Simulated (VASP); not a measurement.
VASP runs on PtS2 (atoms displaced from the space group 164 structure) share one base input (PBE GGA, plane waves, VASP's PBE PAW potentials (set 64)) and change the settings named in each case.

**INCAR**
```
SYSTEM=PtS2
PREC=Accurate; ENCUT=400; LREAL=F
LASPH=T
EDIFF=1E-6; NELM=100; ALGO=Normal
LMAXMIX=6
ISMEAR=0; SIGMA=0.05
GGA=PE
ISIF=2
LWAVE=F; LCHARG=F
```

KPOINTS:
```
Automatic mesh
0
Gamma
7 7 4
0 0 0
```

POSCAR:
```
PtS2
1.0
  1.7997510000  -3.0709370000   0.0000000000
  1.7997510000   3.0709370000   0.0000000000
  0.0000000000   0.0000000000   5.1381910000
Pt S
1 2
Cartesian
  0.0000000000   0.0000000000   0.0000000000
  1.7997510000   1.0236477140   1.1817839300
  1.8500288439  -1.0236477140   3.9564070700
```

POTCAR, in this order: Pt S (PBE.64 set). Program: vasp_std.

```
change       electronic steps
-----------  ----------------
base run                   14
NBANDS = 12                14
NBANDS = 13                14
NBANDS = 19                14
NBANDS = 30                14
```

The compound is PtS2 in the 1T layered structure. The cell was not relaxed at this level, atoms are displaced from their ideal sites.
